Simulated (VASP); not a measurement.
The cell holds one Cs (bcc) (110) slab, with vacuum along c, ions free to move until forces fall under 0.03 eV/Å, no reconstruction beyond this cell, dipole correction on.

Input:

```
CELL_PARAMETERS angstrom
      5.32569     0.00000     0.00000
     -1.77523     5.02111     0.00000
      0.00000     0.00000    28.16713
ATOMIC_POSITIONS crystal
  Cs 0.50000 0.50000 0.34562
  Cs 0.00000 0.00000 0.50000
  Cs 0.50000 0.50000 0.65438
```

All values below come from PBE GGA, VASP's PBE PAW potentials (set 64) (plane waves; VASP). Run with 400 eV cut-off, 6×6×1 Γ-centred mesh, first-order Methfessel-Paxton smearing of 0.10 eV, potentials Cs_sv.

Slab and bulk use different k-meshes, so the surface energy is good to a few per cent at best. Unless said otherwise, spin-orbit coupling is left out, though it shifts the bands of the heavy elements here.

Q: Predict its surface energy, work function, band gap (on the k-mesh).

A: 
- surface energy = 0.06 J/m²
- work function = 2.06 eV
- band gap (on the k-mesh) = none (metal, semimetal or under 0.01 eV)

The cell is a thin slab with vacuum, built from Cs (bcc): (110) face.
